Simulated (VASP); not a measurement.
# GdMg (Pm-3m) in VASP: single point with PBEsol

Aim: the single point of GdMg with PBEsol.

All numbers are computed with VASP 6.6.1; they aren't measurements. Logs are shortened: lines on timing, memory, paths and dates and some standing lists are left out, and cuts for length are marked.

### Step 1. The cell of the first run

It takes space group Pm-3m (No. 221, cubic). The conventional cell has a = 3.779 Å, b = 3.779 Å, c = 3.779 Å, α = 90.00°, β = 90.00°, γ = 90.00°. Gd (site symmetry m-3m) has 8 Mg at 3.27 Å and 6 Gd at 3.78 Å within 4.3 Å. Within 4.3 Å of Mg (site symmetry m-3m) lie 8 Gd at 3.27 Å and 6 Mg at 3.78 Å.

### Step 2. Single point, PBEsol, collinear spin, ferromagnetic start

Input file INCAR:

```
ALGO = Normal
EDIFF = 1E-6
ENCUT = 600
GGA = PS
GGA_COMPAT = F
ISIF = 2
ISMEAR = 0
ISPIN = 2
LASPH = T
LCHARG = F
LMAXMIX = 6
LORBIT = 11
LREAL = F
LWAVE = F
MAGMOM = 7.96 0
NBANDS = 21
NELM = 200
PREC = Accurate
SIGMA = 0.05
```

Input file KPOINTS:

```
k-points
0
Gamma
  8 8 8
```

Input file POSCAR:

```
GdMg
1.0
    3.7792388999      0.0000000000      0.0000000000
    0.0000000000      3.7792388999      0.0000000000
    0.0000000000      0.0000000000      3.7792388999
Gd Mg
1 1
Direct
    0.0000000000      0.0000000000      0.0000000000
    0.5000000000      0.5000000000      0.5000000000
```

Potentials or basis: VASP PAW PBE potentials, release 64 (Gd, Mg).

Command:

```console
> cat potpaw_PBE.64/Gd/POTCAR potpaw_PBE.64/Mg/POTCAR > POTCAR
> mpirun -np 1 vasp_std > vasp.out
```

OUTCAR:

```text
EDIFF = 1E-6
   ENCUT = 600
   GGA = PS
   ISIF = 2
   ISMEAR = 0
   ISPIN = 2
   LASPH = T
   LORBIT = 11
   LREAL = F
   NELM = 200
   PREC = Accurate

 ion  position               nearest neighbor table
   1  0.000  0.000  0.000-   2 3.27   2 3.27   2 3.27   2 3.27   2 3.27   2 3.27   2 3.27   2 3.27

   2  0.500  0.500  0.500-   1 3.27   1 3.27   1 3.27   1 3.27   1 3.27   1 3.27   1 3.27   1 3.27

  LATTYP: Found a simple cubic cell.
 ALAT       =     3.7792388999

  Lattice vectors:

 A1 = (   3.7792388999,   0.0000000000,   0.0000000000)
 A2 = (   0.0000000000,   3.7792388999,   0.0000000000)
 A3 = (   0.0000000000,   0.0000000000,   3.7792388999)

Analysis of symmetry for initial positions (statically):
=====================================================================
 Subroutine PRICEL returns:
 Original cell was already a primitive cell.

 Routine SETGRP: Setting up the symmetry group for a
 simple cubic supercell.

 Subroutine GETGRP returns: Found 48 space group operations
 (whereof 48 operations were pure point group operations)
 out of a pool of 48 trial point group operations.

The static configuration has the point symmetry O_h .

Analysis of symmetry for dynamics (positions and initial velocities):
=====================================================================
 Subroutine PRICEL returns:
 Original cell was already a primitive cell.

 Routine SETGRP: Setting up the symmetry group for a
 simple cubic supercell.

 Subroutine GETGRP returns: Found 48 space group operations
 (whereof 48 operations were pure point group operations)
 out of a pool of 48 trial point group operations.

The dynamic configuration has the point symmetry O_h .

Analysis of structural, dynamic, and magnetic symmetry:
=====================================================================
 Subroutine PRICEL returns:
 Original cell was already a primitive cell.

 Routine SETGRP: Setting up the symmetry group for a
 simple cubic supercell.

 Subroutine GETGRP returns: Found 48 space group operations
 (whereof 48 operations were pure point group operations)
 out of a pool of 48 trial point group operations.

The overall configuration has the point symmetry O_h .

 Subroutine INISYM returns: Found 48 space group operations
 (whereof 48 operations are pure point group operations),
 and found     1 'primitive' translations

----------------------------------------------------------------------------------------

                                     Primitive cell

  volume of cell :      53.9775

  direct lattice vectors                    reciprocal lattice vectors
     3.779238900  0.000000000  0.000000000     0.264603542  0.000000000  0.000000000
     0.000000000  3.779238900  0.000000000     0.000000000  0.264603542  0.000000000
     0.000000000  0.000000000  3.779238900     0.000000000  0.000000000  0.264603542

  length of vectors
     3.779238900  3.779238900  3.779238900     0.264603542  0.264603542  0.264603542

  position of ions in fractional coordinates (direct lattice)
     0.000000000  0.000000000  0.000000000
     0.500000000  0.500000000  0.500000000

  ion indices of the primitive-cell ions
   primitive index   ion index
                 1           1
                 2           2

----------------------------------------------------------------------------------------

 KPOINTS: k-points

Automatic generation of k-mesh.
 Grid dimensions read from file:
 generate k-points for:    8    8    8

 Generating k-lattice:

  Cartesian coordinates                     Fractional coordinates (reciprocal lattice)
     0.033075443  0.000000000  0.000000000     0.125000000  0.000000000  0.000000000
     0.000000000  0.033075443  0.000000000     0.000000000  0.125000000  0.000000000
     0.000000000  0.000000000  0.033075443     0.000000000  0.000000000  0.125000000

  Length of vectors
     0.033075443  0.033075443  0.033075443

  Shift w.r.t. Gamma in fractional coordinates (k-lattice)
     0.000000000  0.000000000  0.000000000

 Subroutine IBZKPT returns following result:
 ===========================================

 Found     35 irreducible k-points:

 Following reciprocal coordinates:
            Coordinates               Weight
  0.000000  0.000000  0.000000      1.000000
  0.125000  0.000000  0.000000      6.000000
  0.250000  0.000000  0.000000      6.000000
  0.375000  0.000000  0.000000      6.000000
  0.500000  0.000000  0.000000      3.000000
  0.125000  0.125000  0.000000     12.000000
[... 16 lines left out ...]
  0.375000  0.375000  0.125000     24.000000
  0.500000  0.375000  0.125000     24.000000
 [... further k-points ...]
   k-points           NKPTS =     35   k-points in BZ     NKDIM =     35   number of bands    NBANDS=     21
   number of dos      NEDOS =    301   number of ions     NIONS =      2
   total plane-waves  NPLWV =  27000
   dimension x,y,z NGX =    30 NGY =   30 NGZ =   30
   dimension x,y,z NGXF=    60 NGYF=   60 NGZF=   60
   ions per type =               1   1
   NGX,Y,Z   is equivalent  to a cutoff of  13.20, 13.20, 13.20 a.u.
   NGXF,Y,Z  is equivalent  to a cutoff of  26.39, 26.39, 26.39 a.u.
 SYSTEM =  unknown system
   PREC   = accura    normal or accurate (medium, high low for compatibility)
   ISTART =      0    job   : 0-new  1-cont  2-samecut
   ICHARG =      2    charge: 1-file 2-atom 10-const
   ISPIN  =      2    spin polarized calculation?
   LNONCOLLINEAR =      F non collinear calculations
   LSORBIT =      F    spin-orbit coupling
   LASPH  =      T    aspherical Exc in radial PAW
   ENCUT  =  600.0 eV  44.10 Ry    6.64 a.u.   7.55  7.55  7.55*2*pi/ulx,y,z
   NELM   =    200;   NELMIN=  2; NELMDL= -5     # of ELM steps
   EDIFF  = 0.1E-05   stopping-criterion for ELM
   LREAL  =      F    real-space projection
   EDIFFG = 0.1E-04   stopping-criterion for IOM
   NSW    =      0    number of steps for IOM
   IBRION =     -1    ionic relax: 0-MD 1-quasi-New 2-CG
   NFREE  =      0    steps in history (QN), initial steepest desc. (CG)
   ISIF   =      2    stress and relaxation
   ISYM   =      2    0-nonsym 1-usesym 2-fastsym
   POTIM  = 0.5000    time-step for ionic-motion
   TEBEG  =    0.0;   TEEND  =   0.0 temperature during run
   PSTRESS=    0.0 pullay stress
   NELECT =      20.0000    total number of electrons
   NUPDOWN=      -1.0000    fix difference up-down
   EMIN   =  10.00;   EMAX   =-10.00  energy-range for DOS
   EFERMI =   0.00;   METHOD = LEGACY
   ISMEAR =     0;   SIGMA  =   0.05  broadening in eV -4-tet -1-fermi 0-gaus
   EFERMI_NEDOS =   21; number of points for ismear=-14 and -15
   IALGO  =     38    algorithm
   IMIX   =      4    mixing-type and parameters
     AMIX     =   0.40;   BMIX     =  1.00
     AMIX_MAG =   1.60;   BMIX_MAG =  1.00
  volume/ion in A,a.u.               =      26.99       182.13
  Fermi-wavevector in a.u.,A,eV,Ry     =   1.175837  2.222010 18.811317  1.382593
  Thomas-Fermi vector in A             =   2.312211
   LORBIT       =     11    0 simple, 1 ext, 2 COOP (PROOUT), +10 PAW based schemes
   GGA     = PS    functional components
   LHFCALC =     F    Hartree Fock is set to
   AEXX    =    0.0000 exact exchange contribution
   IVDW    =     0    specifies the selected vdW correction
   LEPSILON=     F    determine dielectric tensor
   LRPA    =     F    only Hartree local field effects (RPA)
 spin polarized calculation
 Gauss-broadening in eV      SIGMA  =   0.05
  energy-cutoff  :      600.00
  volume of cell :       53.98
 maximum number of plane-waves:      1856
   NGX = 15   NGY = 15   NGZ = 15

 number of electron      19.9999996 magnetization       7.5908132

 Free energy of the ion-electron system (eV)
  ---------------------------------------------------
  ext. energy  EPLUGINS =         0.00000000
  ---------------------------------------------------
  free energy    TOTEN  =       -13.93901947 eV

  energy without entropy =      -13.93523500  energy(sigma->0) =      -13.93712724

 E-fermi :   2.7656     XC(G=0):  -9.6155

 val. band max:        2.7623618846   @ k =   0.5000   0.3750   0.1250
 cond. band min:       2.7737474537   @ k =   0.5000   0.0000   0.0000
 fundamental gap:      0.0113855691
 Fermi energy:         2.7656264327

 spin component 1

 k-point     1 :       0.0000    0.0000    0.0000
  band No.  band energies     occupation
      1     -42.4538      1.00000
      2     -19.7376      1.00000
      3     -19.7376      1.00000
      4     -19.7376      1.00000
      5      -3.1172      1.00000
      6      -1.9695      1.00000
[... 13 lines left out ...]
     20       7.6247      0.00000
     21      11.9423      0.00000
[... 529 lines left out ...]
 k-point    24 :       0.5000    0.3750    0.1250
  band No.  band energies     occupation
      1     -42.4310      1.00000
      2     -19.9586      1.00000
      3     -19.9191      1.00000
      4     -19.7319      1.00000
      5      -2.0072      1.00000
      6      -1.9988      1.00000
[... 13 lines left out ...]
     20       8.6718      0.00000
     21      11.2708      0.00000

 [... further k-points ...]

 spin component 2

 k-point     1 :       0.0000    0.0000    0.0000
  band No.  band energies     occupation
      1     -39.2535      1.00000
      2     -17.3864      1.00000
      3     -17.3864      1.00000
      4     -17.3864      1.00000
      5      -2.6549      1.00000
      6       2.9365      0.00000
[... 13 lines left out ...]
     20       8.1231      0.00000
     21      12.6965      0.00000
[... 529 lines left out ...]
 k-point    24 :       0.5000    0.3750    0.1250
  band No.  band energies     occupation
      1     -39.2244      1.00000
      2     -17.6573      1.00000
      3     -17.6082      1.00000
      4     -17.3763      1.00000
      5       0.4101      1.00000
      6       2.0904      1.00000
[... 13 lines left out ...]
     20       9.7846      0.00000
     21      12.1056      0.00000

 [... further k-points ...]

------------------------ aborting loop because EDIFF is reached ----------------------------------------

  FORCE on cell =-STRESS in cart. coord.  units (eV):
  Direction    XX          YY          ZZ          XY          YZ          ZX
  --------------------------------------------------------------------------------------
  -------------------------------------------------------------------------------------
  Total       -0.0787245     -0.0787245     -0.0787245     -0.0000000     -0.0000000     -0.0000000
  in kB       -2.3367236     -2.3367236     -2.3367236     -0.0000000     -0.0000000     -0.0000000
  external PRESSURE =      -2.3367236 kB  Pullay stress =       0.0000000 kB

 VOLUME and BASIS-vectors are now :
 -----------------------------------------------------------------------------
  energy-cutoff  :      600.00
  volume of cell :       53.98
      direct lattice vectors                 reciprocal lattice vectors
     3.779238900  0.000000000  0.000000000     0.264603542  0.000000000  0.000000000
     0.000000000  3.779238900  0.000000000     0.000000000  0.264603542  0.000000000
     0.000000000  0.000000000  3.779238900     0.000000000  0.000000000  0.264603542

 POSITION                                       TOTAL-FORCE (eV/Angst)
 -----------------------------------------------------------------------------------
      0.00000      0.00000      0.00000         0.000000      0.000000      0.000000
      1.88962      1.88962      1.88962         0.000000      0.000000      0.000000
 -----------------------------------------------------------------------------------
    total drift:                                0.000000     -0.000000     -0.000000

  FREE ENERGIE OF THE ION-ELECTRON SYSTEM (eV)
  ---------------------------------------------------
  free  energy   TOTEN  =       -13.9390194679 eV

  energy  without entropy=      -13.9352350038  energy(sigma->0) =      -13.93712724

 total charge

# of ion       s       p       d       f       tot
--------------------------------------------------
    1        2.053   5.561   0.570   6.994  15.177
    2        0.238   0.137   0.011   0.000   0.386
--------------------------------------------------
tot          2.291   5.697   0.581   6.994  15.563

 magnetization (x)

# of ion       s       p       d       f       tot
--------------------------------------------------
    1        0.003  -0.057   0.207   6.803   6.956
    2       -0.012   0.010   0.003   0.000   0.002
--------------------------------------------------
tot         -0.009  -0.047   0.210   6.803   6.958
```

It took 3.5 min on 1 thread of Intel Xeon (Emerald Rapids), shared host; peak memory 0.26 GiB.

What came out:

- Free energy: -13.9390 eV
- Pressure: -0.2 GPa
- Net moment: 7.59 μB per cell
- Site moments: Gd +6.96; Mg +0.00 μB
- Valence electrons inside the program's atomic spheres: Gd 15.18; Mg 0.39

Levels at points of the mesh, in eV from the Fermi level:
Spin up:
```csv
k point,band 11,band 12,band 13,band 14,band 15,band 16,band 17,band 18
"(0.00, 0.00, 0.00)",-4.73,-4.72,-0.77,-0.77,3.50,3.50,3.50,4.86
"(0.50, 0.00, 0.00)",-4.69,-3.29,-2.70,0.01,1.27,1.27,3.83,4.94
"(0.50, 0.50, 0.00)",-4.69,-2.90,-0.87,0.10,0.10,1.87,1.87,4.95
"(0.50, 0.50, 0.50)",-4.70,-1.62,-1.62,-1.62,1.99,3.65,3.65,3.65
```
Spin down:
```tsv
k point	band 3	band 4	band 5	band 6	band 7	band 8	band 9	band 10
(0.00, 0.00, 0.00)	-20.15	-20.15	-5.42	0.17	0.17	0.50	0.50	0.50
(0.50, 0.00, 0.00)	-20.12	-20.12	-2.65	-2.33	0.37	0.49	0.51	0.51
(0.50, 0.50, 0.00)	-20.42	-20.09	-2.52	0.06	0.13	0.13	0.49	0.52
(0.50, 0.50, 0.50)	-20.38	-20.38	-1.11	-1.11	-1.11	0.12	0.53	0.53
```

Caveat: the PAW data sets were made with another functional, which shifts forces and pressure a little; spin-orbit coupling is left out, which moves the levels of the heavy elements; semilocal functionals describe open f shells poorly, which spoils levels, moments and volumes.
